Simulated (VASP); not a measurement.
Method: PBE GGA, VASP's PBE PAW potentials (set 64) (plane waves; VASP).

VASP input:

KPOINTS:
```
Automatic mesh
0
Gamma
14 14 14
0 0 0
```

INCAR:
```
SYSTEM = In
PREC = Accurate
ENCUT = 450
EDIFF = 1E-6
NELM = 100
ALGO = Normal
LREAL = .FALSE.
LASPH = .TRUE.
ISMEAR = 1
SIGMA = 0.1
GGA = PE
LMAXMIX = 4
LWAVE = .FALSE.
LCHARG = .FALSE.
ISIF = 2
```

### POSCAR
```
In
1
   -1.6016740000     1.6498110000     2.5023430000
    1.6016740000    -1.6498110000     2.5023430000
    1.6016740000     1.6498110000    -2.5023430000
In
1
Direct
  0.0000000000   0.0000000000   0.0000000000
```

POTCAR, in this order: In_d (PBE.64 set). Program: vasp_std.

Q: What will the output report for the number of irreducible k-points (NKPTS), number of bands (NBANDS), largest plane-wave count, number of space-group operations, FFT grid (NGX, NGY, NGZ)?

A: 
```yaml
number of irreducible k-points (NKPTS): 428
number of bands (NBANDS): 10
largest_plane_wave_count: 592
number_of_space_group_operations: 8
FFT grid (NGX, NGY, NGZ): 24 × 24 × 24
```

The crystal is In in a bct structure distorted to body-centred orthorhombic (Immm, b/a = 1.03), which lowers the symmetry below that of tetragonal In. The cell was not relaxed at this level. The run is one of a series of settings (ENCUT = 450 against the base run), some of them coarse on purpose.
